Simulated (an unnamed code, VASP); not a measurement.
# Two plane-wave programs on ZrGaC5

INCAR

```
SYSTEM = ZrGaC5
ALGO     = Normal         ! electronic algorithm
EDIFF    = 1E-6           ! SCF threshold, eV
EDIFFG   = -0.04          ! ionic threshold
ENCUT    = 600            ! plane-wave cutoff, eV
GGA      = PE             ! functional
IBRION   = 2              ! ionic algorithm
ISIF     = 3              ! what is computed and relaxed
ISMEAR   = 0              ! smearing method
LASPH    = .True.         ! aspherical terms in the spheres
LCHARG   = .False.        ! write CHGCAR
LREAL    = .False.        ! projectors in reciprocal space
LWAVE    = .False.        ! write WAVECAR
NELM     = 100            ! most SCF steps
NSW      = 90             ! ionic steps
PREC     = Accurate       ! precision mode
SIGMA    = 0.1            ! smearing width, eV
```

The input KPOINTS:

```
k-points
0
Gamma
  4 4 4
  0 0 0
```

File POSCAR:

```
ZrGaC5
1.0
    3.8859821500      0.0000000000      0.0000000000
    0.0000000000      3.8859821500      0.0000000000
    0.0000000000      0.0000000000      6.2934101800
Zr Ga C
1 1 5
Direct
    0.0000000000      0.0000000000      0.0000000000
    0.0000000000      0.0000000000      0.5000000000
    0.5000000000      0.5000000000      0.0000000000
    0.5000000000      0.0000000000      0.3007800000
    0.0000000000      0.5000000000      0.3007800000
    0.5000000000      0.0000000000      0.6992200000
    0.0000000000      0.5000000000      0.6992200000
```

Input for the unnamed code:

```yaml
crystal:
  lattice:
    - [3.88598215, 0.0, 0.0]
    - [0.0, 3.88598215, 0.0]
    - [0.0, 0.0, 6.29341018]
  atoms:
    - { symbol: Zr, position: [0.0, 0.0, 0.0] }
    - { symbol: Ga, position: [0.0, 0.0, 0.5] }
    - { symbol: C, position: [0.5, 0.5, 0.0] }
    - { symbol: C, position: [0.5, 0.0, 0.30078] }
    - { symbol: C, position: [0.0, 0.5, 0.30078] }
    - { symbol: C, position: [0.5, 0.0, 0.69922] }
    - { symbol: C, position: [0.0, 0.5, 0.69922] }
basis:
  ecutwfc: 420
kpoints:
  mp_grid: { grid: [4, 4, 4] }
hamiltonian:
  xc: pbe
scf:
  occupations: { method: gaussian, width: 0.1 }
  lower_state_search: "off"
output:
  forces: true
  stress: true
  eigenvalues: true
relax:
  adjacent_minimum: "off"
  f_tol: 0.04
  max_steps: 70
  cell: { stress_tol: 0.4 }
```

Change from the starting cell: species swapped into the YbIn5Rh type (P4/mmm, No. 123).

Alike in both runs: task relaxation of cell and atoms; functional PBE; k mesh 4 × 4 × 4; occupations gaussian, width 0.1 eV; no spin polarisation.

|  | VASP | unnamed code |
| --- | --- | --- |
| version | VASP 6.6.1 | unnamed code |
| potentials or method | VASP PAW PBE potentials, release 64 (Zr_sv, Ga_d, C) | scalar-relativistic, plane waves, PAW |
| plane-wave cutoff (eV) | 600 | 420 |
| valence electrons in the cell | 45 | 45 |

The unnamed code gave:

| Property | Result |
| --- | --- |
| gap on the k mesh at the Fermi level, each at its own relaxed structure (eV) | none |
| relaxed volume (Å³/atom) | 10.02 |
| relaxed cell length with the largest relative difference (Å) | 3.153 |
| energy change over the relaxation (meV/atom) | -605 |

Q: Which values does VASP return?

A: gap on the k mesh at the Fermi level, each at its own relaxed structure (eV): none; relaxed volume (Å³/atom): 10.04; relaxed cell length with the largest relative difference (Å): 3.159; energy change over the relaxation (meV/atom): -603.

A gap of «none» marks a metal or a gap that the smearing closes.

Caveats: the k mesh is coarse (spacing up to 0.40 Å⁻¹), so the values aren't converged; the volume moved by over 15 %.

Run times:

|  | unnamed code | VASP |
| --- | --- | --- |
| wall time | 56 s | not given |
| run on | 1 thread | 1 core |
| processor | Intel Xeon Platinum 8259CL (Skylake/Cascade Lake) | Intel Xeon 6975P-C (Granite Rapids) |
| launch command | `dft run input.yaml --threads 1 --pin off --max-ram 2048MiB --backend cpu --events-out ev --progress --plain --runs-dir out` | `mpirun -np 1 vasp_std > vasp.out` |

Each time is that of a single run on a shared host, so it is rough. The unnamed code's time covers its whole relaxation, of 13 steps. The unnamed code was a development build. These times show the scale of the cost.
